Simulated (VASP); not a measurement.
A hop in Co (hcp): Co adatom between hollow sites of the close-packed face, in a supercell of 28 atoms. Nudged elastic band with 3 images between relaxed ends, without a climbing image, so the barrier is a lower bound. Method: PBE GGA, VASP's PBE PAW potentials (set 64) (plane waves; VASP 6.6.1). Numerical set-up: PREC = Normal, LREAL = Auto, ISYM = 0, 400 eV cut-off, 2×2×1 Monkhorst-Pack mesh, first-order Methfessel-Paxton smearing of 0.10 eV, potentials Co.

The cell holds a wide vacuum, so values per volume refer to the whole cell.

First end (POSCAR):

```
Co28
1.0
     7.476800    0.000000    0.000000
     3.738400    6.475099    0.000000
     0.000000    0.000000   19.898983
Co
28
Direct
     0.000107    0.000107    0.450041
     0.332888    0.000197    0.450481
     0.666641    0.000104    0.451661
     0.000198    0.332888    0.450481
     0.333387    0.333388    0.451194
     0.666599    0.333328    0.451216
     0.000104    0.666641    0.451661
     0.333328    0.666599    0.451216
     0.666583    0.666583    0.451829
     0.889792    0.221717    0.548692
     0.221706    0.221706    0.548860
     0.555448    0.222252    0.550353
     0.889325    0.555366    0.550636
     0.222252    0.555448    0.550353
     0.555632    0.555632    0.550406
     0.889035    0.889035    0.550462
     0.221717    0.889793    0.548692
     0.555366    0.889326    0.550636
     0.999946    0.999946    0.649102
     0.333209    0.999866    0.649071
     0.666718    0.000120    0.650309
     0.999866    0.333209    0.649071
     0.329287    0.329286    0.651311
     0.674116    0.329353    0.650987
     0.000120    0.666718    0.650309
     0.329353    0.674117    0.650987
     0.666564    0.666564    0.650185
     0.445156    0.445157    0.735793
```

Last end:

```
Co28
1.0
     7.476800    0.000000    0.000000
     3.738400    6.475099    0.000000
     0.000000    0.000000   19.898983
Co
28
Direct
    -0.000001   -0.000001    0.450219
     0.332557    0.001314    0.451325
     0.666775   -0.000110    0.450583
     0.001314    0.332557    0.451325
     0.332617    0.332617    0.451536
     0.666308    0.333797    0.451429
    -0.000111    0.666775    0.450584
     0.333797    0.666308    0.451429
     0.666487    0.666486    0.451554
     0.889441    0.222941    0.549355
     0.222318    0.222318    0.551185
     0.554313    0.222963    0.549716
     0.889594    0.554248    0.549657
     0.222963    0.554313    0.549716
     0.555531    0.555531    0.551052
     0.888818    0.888818    0.549720
     0.222941    0.889441    0.549354
     0.554248    0.889594    0.549657
     0.999766    0.999766    0.649019
     0.333782    0.998833    0.650644
     0.667140   -0.000267    0.649205
     0.998833    0.333782    0.650644
     0.334082    0.334083    0.650588
     0.671462    0.324376    0.650818
    -0.000267    0.667140    0.649205
     0.324375    0.671462    0.650818
     0.671360    0.671361    0.651036
     0.555114    0.555113    0.734618
```

### Question
Predict the energy profile and the barrier.

### Answer

```
image  path length (Å)  E − E(first end) (eV)
-----  ---------------  ---------------------
0                 0.00                  0.000
1                 0.37                  0.019
2                 0.75                  0.008
3                 1.12                 -0.059
4                 1.50                 -0.104
```
The highest image is number 1 (counting the first end as 0), 0.37 Å along the path. The barrier is 0.02 eV forward and 0.12 eV back; the ends differ by -0.10 eV.

The cell is a thin slab with vacuum, built from Co (hcp): Co adatom between hollow sites of the close-packed face.
